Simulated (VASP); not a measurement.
OSZICAR of a VASP run on MnS (space group Fm-3m):

OSZICAR:
```
       N       E                     dE             d eps       ncg     rms          rms(c)
DAV:   1     0.283070949383E+03    0.28307E+03   -0.16561E+04  3432   0.125E+03
DAV:   2    -0.466996956529E+01   -0.28774E+03   -0.28390E+03  3042   0.390E+02
DAV:   3    -0.299039795797E+02   -0.25234E+02   -0.24696E+02  4082   0.110E+02
DAV:   4    -0.304995019749E+02   -0.59552E+00   -0.59501E+00  3448   0.167E+01
DAV:   5    -0.305116013455E+02   -0.12099E-01   -0.12097E-01  3778   0.263E+00    0.175E+01
DAV:   6    -0.281473131269E+02    0.23643E+01   -0.21376E+01  3903   0.430E+01    0.140E+01
DAV:   7    -0.283996480579E+02   -0.25233E+00   -0.20438E+00  3344   0.145E+01    0.843E+00
DAV:   8    -0.284294762454E+02   -0.29828E-01   -0.33261E-01  3988   0.541E+00    0.372E+00
DAV:   9    -0.284200588146E+02    0.94174E-02   -0.69395E-02  3958   0.264E+00    0.459E-01
DAV:  10    -0.284251831954E+02   -0.51244E-02   -0.60863E-03  3588   0.694E-01    0.243E-01
DAV:  11    -0.284255842043E+02   -0.40101E-03   -0.56817E-04  3490   0.177E-01    0.148E-01
DAV:  12    -0.284256596362E+02   -0.75432E-04   -0.11975E-04  3553   0.628E-02    0.893E-02
DAV:  13    -0.284256818297E+02   -0.22194E-04   -0.31408E-05  3351   0.428E-02    0.180E-02
DAV:  14    -0.284256815522E+02    0.27754E-06   -0.13474E-05  3523   0.230E-02    0.777E-03
DAV:  15    -0.284256831718E+02   -0.16196E-05   -0.12482E-06  1927   0.144E-02    0.256E-03
DAV:  16    -0.284256831546E+02    0.17189E-07   -0.12482E-07  1822   0.298E-03
   1 F= -.28425683E+02 E0= -.28425683E+02  d E =-.647105E-08  mag=     0.0000
```

Question: Which electronic solver shows in the log?

Answer: It is blocked Davidson (ALGO = Normal, or the opening steps of other solvers). The INCAR had ALGO = Normal.

Question: How was spin treated?

Answer: Collinear spin (ISPIN = 2): the summary line carries one mag value, a net 0.00 μB in the cell. That zero doesn't mean non-magnetic: the run is antiferromagnetic, with opposite moments of about 4.1 μB on the two Mn atoms, which this log alone can't show.

Question: Can the final energy be trusted as converged?

Answer: Self-consistency was reached. It stopped with EDIFF = 1E-6, NELM = 100 (PBE GGA, plane waves, VASP's PBE PAW potentials (set 64)).

The structure is a typed MnS crystal. The cell was not relaxed at this level.
